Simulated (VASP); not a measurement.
# AgF (P6_3mc) in VASP: a series of runs, part 2 of 2

VASP 6.6.1.

**4. Single point, r2SCAN**

POSCAR reads:

```
AgF
1.0
    3.0859288886      0.0000000000      0.0000000000
   -1.5429644443      2.6724928118      0.0000000000
    0.0000000000      0.0000000000      7.4438726084
Ag F
2 2
Direct
    0.3333333333      0.6666666667      0.0432209601
    0.6666666667      0.3333333333      0.5432209601
    0.3333333333      0.6666666667      0.3317790399
    0.6666666667      0.3333333333      0.8317790399
```

INCAR.step1 reads:

```
PREC = Accurate ; ENCUT = 520
ISMEAR = 0 ; SIGMA = 0.01
LREAL = False ; LASPH = True
NELM = 100 ; NBANDS = 26
GGA = PE ; ALGO = Normal
EDIFF = 1E-4 ; LWAVE = True
LCHARG = False
```

INCAR.step2 reads:

```
PREC = Accurate ; ENCUT = 520
EDIFF = 1E-6 ; ISMEAR = 0
SIGMA = 0.01 ; LREAL = False
LASPH = True ; NELM = 100
ALGO = Normal ; ISIF = 2
LWAVE = False ; LCHARG = True
METAGGA = R2SCAN ; LMIXTAU = True
LELF = True ; LVHAR = True
NBANDS = 26 ; ISTART = 1
```

KPOINTS reads:

```
Automatic mesh
0
Gamma
  5 5 5
```

Potentials or basis: VASP PAW PBE potentials, release 64 (Ag, F).

Command:

```sh
$ cat potpaw_PBE.64/Ag/POTCAR potpaw_PBE.64/F/POTCAR > POTCAR
$ cp INCAR.step1 INCAR
$ mpirun -np 1 vasp_std > vasp.out
$ cp INCAR.step2 INCAR
$ mpirun -np 1 vasp_std > vasp.out
```

OUTCAR:

```text
PREC = Accurate
   ENCUT = 520
   EDIFF = 1E-6
   ISMEAR = 0
   LREAL = False
   LASPH = True
   NELM = 100
   ISIF = 2
   METAGGA = R2SCAN
   ISTART = 1

 ion  position               nearest neighbor table
   1  0.333  0.667  0.043-   3 2.15   4 2.38   4 2.38   4 2.38
   2  0.667  0.333  0.543-   4 2.15   3 2.38   3 2.38   3 2.38
   3  0.333  0.667  0.332-   1 2.15   2 2.38   2 2.38   2 2.38
   4  0.667  0.333  0.832-   2 2.15   1 2.38   1 2.38   1 2.38

  LATTYP: Found a hexagonal cell.
 ALAT       =     3.0859288886
 C/A-ratio  =     2.4121983614

  Lattice vectors:

 A1 = (   3.0859288886,   0.0000000000,   0.0000000000)
 A2 = (  -1.5429644443,   2.6724928118,   0.0000000000)
 A3 = (   0.0000000000,   0.0000000000,   7.4438726084)

Analysis of symmetry for initial positions (statically):
=====================================================================
 Subroutine PRICEL returns:
 Original cell was already a primitive cell.

 Routine SETGRP: Setting up the symmetry group for a
 hexagonal supercell.

 Subroutine GETGRP returns: Found 12 space group operations
 (whereof  6 operations were pure point group operations)
 out of a pool of 24 trial point group operations.

The static configuration has the point symmetry C_3v.
 The point group associated with its full space group is C_6v.

Analysis of symmetry for dynamics (positions and initial velocities):
=====================================================================
 Subroutine PRICEL returns:
 Original cell was already a primitive cell.

 Routine SETGRP: Setting up the symmetry group for a
 hexagonal supercell.

 Subroutine GETGRP returns: Found 12 space group operations
 (whereof  6 operations were pure point group operations)
 out of a pool of 24 trial point group operations.

The dynamic configuration has the point symmetry C_3v.
 The point group associated with its full space group is C_6v.

 Subroutine INISYM returns: Found 12 space group operations
 (whereof  6 operations are pure point group operations),
[... 109 lines left out ...]
     AMIX     =   0.40;   BMIX     =  1.00
     AMIX_MAG =   1.60;   BMIX_MAG =  1.00
  volume/ion in A,a.u.               =      15.35       103.57
  Fermi-wavevector in a.u.,A,eV,Ry     =   1.370278  2.589449 25.547122  1.877660
  Thomas-Fermi vector in A             =   2.496078
   LORBIT       =      0    0 simple, 1 ext, 2 COOP (PROOUT), +10 PAW based schemes
   METAGGA = R2SCAN    functional components
   LHFCALC =     F    Hartree Fock is set to
   AEXX    =    0.0000 exact exchange contribution
   IVDW    =     0    specifies the selected vdW correction
   LEPSILON=     F    determine dielectric tensor
   LRPA    =     F    only Hartree local field effects (RPA)
 non-spin polarized calculation
 Gauss-broadening in eV      SIGMA  =   0.01
  energy-cutoff  :      520.00
  volume of cell :       61.39
 maximum number of plane-waves:      1661
 NGX is ok and might be reduce to    24
   NGX = 11   NGY = 11   NGZ = 27

 number of electron      35.9999983 magnetization

 Free energy of the ion-electron system (eV)
  ---------------------------------------------------
  ext. energy  EPLUGINS =         0.00000000
  ---------------------------------------------------
  free energy    TOTEN  =       -53.22016515 eV

  energy without entropy =      -53.22016515  energy(sigma->0) =      -53.22016515

 E-fermi :   2.4405     XC(G=0): -10.9911

 val. band max:        2.3229782607   @ k =   0.4000   0.0000   0.0000
 cond. band min:       3.0247876896   @ k =   0.0000   0.0000   0.0000
 fundamental gap:      0.7018094290
 Fermi energy:         2.4404583321

 k-point     1 :       0.0000    0.0000    0.0000
  band No.  band energies     occupation
      1     -20.8135      2.00000
      2     -20.7339      2.00000
      3      -3.0756      2.00000
      4      -2.7376      2.00000
      5      -1.1131      2.00000
      6      -1.1131      2.00000
[... 424 lines left out ...]
     25      16.4602      0.00000
     26      16.8747      0.00000

------------------------ aborting loop because EDIFF is reached ----------------------------------------

  FORCE on cell =-STRESS in cart. coord.  units (eV):
  Direction    XX          YY          ZZ          XY          YZ          ZX
  --------------------------------------------------------------------------------------
  -------------------------------------------------------------------------------------
  Total        0.0049691      0.0049691      0.1279768      0.0000000      0.0000000      0.0000000
  in kB        0.1296832      0.1296832      3.3399532      0.0000000      0.0000000      0.0000000
  external PRESSURE =       1.1997732 kB  Pullay stress =       0.0000000 kB

 VOLUME and BASIS-vectors are now :
 -----------------------------------------------------------------------------
  energy-cutoff  :      520.00
  volume of cell :       61.39
      direct lattice vectors                 reciprocal lattice vectors
     3.085928889  0.000000000  0.000000000     0.324051537  0.187091242  0.000000000
    -1.542964444  2.672492812  0.000000000     0.000000000  0.374182484  0.000000000
     0.000000000  0.000000000  7.443872608     0.000000000  0.000000000  0.134338677

 POSITION                                       TOTAL-FORCE (eV/Angst)
 -----------------------------------------------------------------------------------
     -0.00000      1.78166      0.32173        -0.000000      0.000000      0.013953
      1.54296      0.89083      4.04367         0.000000     -0.000000      0.013953
     -0.00000      1.78166      2.46972         0.000000     -0.000000     -0.013953
      1.54296      0.89083      6.19166        -0.000000      0.000000     -0.013953
 -----------------------------------------------------------------------------------
    total drift:                               -0.000000      0.000000      0.017696

  FREE ENERGIE OF THE ION-ELECTRON SYSTEM (eV)
  ---------------------------------------------------
  free  energy   TOTEN  =       -53.2201651543 eV

  energy  without entropy=      -53.2201651543  energy(sigma->0) =      -53.22016515
```

OSZICAR.step1:

```text
N       E                     dE             d eps       ncg     rms          rms(c)
DAV:   1     0.258103029542E+03    0.25810E+03   -0.19812E+04   780   0.136E+03
DAV:   2    -0.289026524572E+01   -0.26099E+03   -0.24889E+03   818   0.329E+02
DAV:   3    -0.145870702273E+02   -0.11697E+02   -0.11609E+02   900   0.732E+01
DAV:   4    -0.146530424873E+02   -0.65972E-01   -0.65958E-01   878   0.578E+00
DAV:   5    -0.146534296687E+02   -0.38718E-03   -0.38718E-03   906   0.455E-01    0.103E+01
DAV:   6    -0.127431630334E+02    0.19103E+01   -0.59316E+00   864   0.248E+01    0.726E+00
DAV:   7    -0.127041279956E+02    0.39035E-01   -0.66679E-01   836   0.757E+00    0.490E+00
DAV:   8    -0.126823343609E+02    0.21794E-01   -0.26596E-01   872   0.395E+00    0.127E+00
DAV:   9    -0.126682119163E+02    0.14122E-01   -0.37722E-02   858   0.190E+00    0.221E-01
DAV:  10    -0.126683380089E+02   -0.12609E-03   -0.35735E-03   840   0.502E-01    0.644E-02
DAV:  11    -0.126684032221E+02   -0.65213E-04   -0.10987E-04   636   0.885E-02
   1 F= -.12668403E+02 E0= -.12668403E+02  d E =-.156233E-78
```

It took 3.5 min on 1 thread of AMD EPYC 7R13 (Zen 3), shared host; peak memory 0.16 GiB.

What came out:

* Free energy: -53.2202 eV
* Pressure: 0.1 GPa
* Largest force: 0.014 eV/Å
* Band gap on the k mesh: 0.70 eV (least direct gap 1.15 eV)

Forces on the atoms (eV/Å):
```
Ag   0.000  0.000  0.014
Ag   0.000  0.000  0.014
F    0.000  0.000 -0.014
F    0.000  0.000 -0.014
```

Levels at points of the mesh, in eV from the valence-band top:
| k point | band 15 | band 16 | band 17 | band 18 | band 19 | band 20 | band 21 | band 22 |
| --- | --- | --- | --- | --- | --- | --- | --- | --- |
| (0.00, 0.00, 0.00) | -1.35 | -1.35 | -0.45 | -0.45 | 0.70 | 3.98 | 6.43 | 11.99 |

Caveat: the k points lie up to 0.47 Å⁻¹ apart; the PAW data sets were made with another functional, which shifts forces and pressure a little.

**5. Overview**

```tsv
level	k mesh	smearing	gap on the mesh (eV)	pressure (GPa)	largest force (eV/Å)
r2SCAN+rVV10	6 × 6 × 2	gaussian 0.01 eV	0.68	-1.4	0.02
r2SCAN	6 × 6 × 2	gaussian 0.5 eV	0.72	0.0	-
r2SCAN	5 × 5 × 5	gaussian 0.01 eV	0.70	0.1	0.01
```

Alike in all rows: task single point; potentials or basis VASP PAW PBE potentials, release 64 (Ag, F); no spin polarisation; cell as given; cutoff (eV) 520.

Caveats: all runs use coarse meshes; the PAW data sets were made with another functional, which shifts forces and pressure a little; so wide a smearing heats the electrons, which shifts energies and pressures (at least some runs).

Total energies depend on the potentials used, so only differences within one code and one set of settings carry meaning.
